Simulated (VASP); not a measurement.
Calculation: PBE GGA, VASP's PBE PAW potentials (set 64) (plane waves; VASP).

Input for VASP

**KPOINTS**
```
Automatic mesh
0
Gamma
6 6 6
0.5 0.5 0.5
```

POSCAR:
```
Hf3N4
5.7805550
 -0.5773502717   0.5773502717   0.5773502717
  0.5773502717  -0.5773502717   0.5773502717
  0.5773502717   0.5773502717  -0.5773502717
Hf N
6 8
Direct
  0.8750000000   0.2500000000   0.1250000000
  0.7500000000   0.3750000000   0.6250000000
  0.6250000000   0.7500000000   0.3750000000
  0.2500000000   0.1250000000   0.8750000000
  0.1250000000   0.8750000000   0.2500000000
  0.3750000000   0.6250000000   0.7500000000
  0.5000000000   0.0000000000   0.6336600000
  0.0000000000   0.1336600000   0.5000000000
  0.8663400000   0.8663400000   0.8663400000
  0.1336600000   0.5000000000   0.0000000000
  0.0000000000   0.6336600000   0.5000000000
  0.5000000000   0.0000000000   0.1336600000
  0.6336600000   0.5000000000   0.0000000000
  0.3663400000   0.3663400000   0.3663400000
```

**INCAR**
```
SYSTEM=Hf3N4
PREC=Accurate; ENCUT=400; LREAL=Auto
LASPH=.TRUE.
EDIFF=1E-6; NELM=100; ALGO=Normal
LMAXMIX=6
ISMEAR=0; SIGMA=0.02
GGA=PE
ISIF=2
LWAVE=.FALSE.; LCHARG=.FALSE.
```

POTCAR, in this order: Hf_pv N (PBE.64 set). Program: vasp_std.

Output

**OSZICAR**
```
       N       E                     dE             d eps       ncg     rms          rms(c)
DAV:   1     0.505949427326E+03    0.50595E+03   -0.48228E+04  1680   0.137E+03
DAV:   2    -0.140498608473E+03   -0.64645E+03   -0.62705E+03  2144   0.377E+02
DAV:   3    -0.174496194111E+03   -0.33998E+02   -0.33791E+02  2024   0.757E+01
DAV:   4    -0.174990102626E+03   -0.49391E+00   -0.49267E+00  1976   0.101E+01
DAV:   5    -0.175000391565E+03   -0.10289E-01   -0.10280E-01  1976   0.119E+00    0.132E+02
DAV:   6    -0.149157101345E+03    0.25843E+02   -0.15747E+02  1812   0.385E+01    0.110E+02
DAV:   7    -0.148717362962E+03    0.43974E+00   -0.99598E+00  1952   0.129E+01    0.645E+01
DAV:   8    -0.148640467049E+03    0.76896E-01   -0.59584E-01  1908   0.380E+00    0.152E+01
DAV:   9    -0.148597254564E+03    0.43212E-01   -0.25424E-01  2000   0.183E+00    0.562E+00
DAV:  10    -0.148594149645E+03    0.31049E-02   -0.21315E-02  1912   0.617E-01    0.217E-01
DAV:  11    -0.148594205588E+03   -0.55942E-04   -0.10584E-03  1984   0.149E-01    0.158E-01
DAV:  12    -0.148594200676E+03    0.49113E-05   -0.19822E-05  2044   0.218E-02    0.174E-02
DAV:  13    -0.148594201630E+03   -0.95320E-06   -0.14840E-06  1280   0.632E-03
   1 F= -.14859420E+03 E0= -.14859420E+03  d E =-.497158E-34
```

File OUTCAR:
```
------------------------ aborting loop because EDIFF is reached ----------------------------------------
  FORCE on cell =-STRESS in cart. coord.  units (eV):
  Direction    XX          YY          ZZ          XY          YZ          ZX
  --------------------------------------------------------------------------------------
  Total        0.6716089      0.6716089      0.6716089      0.0000000      0.0000000      0.0000000
  in kB        7.2366959      7.2366959      7.2366959      0.0000000      0.0000000      0.0000000
  external PRESSURE =       7.2366959 kB  Pullay stress =       0.0000000 kB
  volume of cell :      148.69
      direct lattice vectors                 reciprocal lattice vectors
    -3.337405000  3.337405000  3.337405000     0.000000000  0.149816999  0.149816999
     3.337405000 -3.337405000  3.337405000     0.149816999  0.000000000  0.149816999
     3.337405000  3.337405000 -3.337405000     0.149816999  0.149816999  0.000000000
 POSITION                                       TOTAL-FORCE (eV/Angst)
 -----------------------------------------------------------------------------------
     -1.66870      2.50305      3.33740        -0.000000      0.000000      0.000000
      0.83435      3.33740      1.66870        -0.000000      0.000000      0.000000
      1.66870      0.83435      3.33741        -0.000000      0.000000      0.000000
      2.50305      3.33740     -1.66870        -0.000000      0.000000      0.000000
      3.33740     -1.66870      2.50305        -0.000000      0.000000      0.000000
      3.33740      1.66870      0.83435        -0.000000      0.000000      0.000000
      0.44608      3.78348     -0.44608         0.062499      0.062499     -0.062499
      2.11478      1.22262     -1.22262         0.062499     -0.062499      0.062499
      2.89133      2.89133      2.89133        -0.062499     -0.062499     -0.062499
      1.22262     -1.22262      2.11478        -0.062499      0.062499      0.062499
      3.78348     -0.44608      0.44608         0.062499     -0.062499      0.062499
     -1.22262      2.11478      1.22262         0.062499      0.062499     -0.062499
     -0.44608      0.44608      3.78348        -0.062499      0.062499      0.062499
      1.22262      1.22262      1.22262        -0.062499     -0.062499     -0.062499
 -----------------------------------------------------------------------------------
    total drift:                               -0.000000     -0.000000     -0.000000
  FREE ENERGIE OF THE ION-ELECTRON SYSTEM (eV)
  ---------------------------------------------------
  free  energy   TOTEN  =      -148.5942016295 eV

  energy  without entropy=     -148.5942016295  energy(sigma->0) =     -148.59420163
```
(Selected blocks of OUTCAR.)

At this cut-off the stress carries a Pulay error, which pulls relaxed volumes low.

The structure comes from a computed database's Hf3N4 entry, a phase known from measurement. The cell was not relaxed at this level.
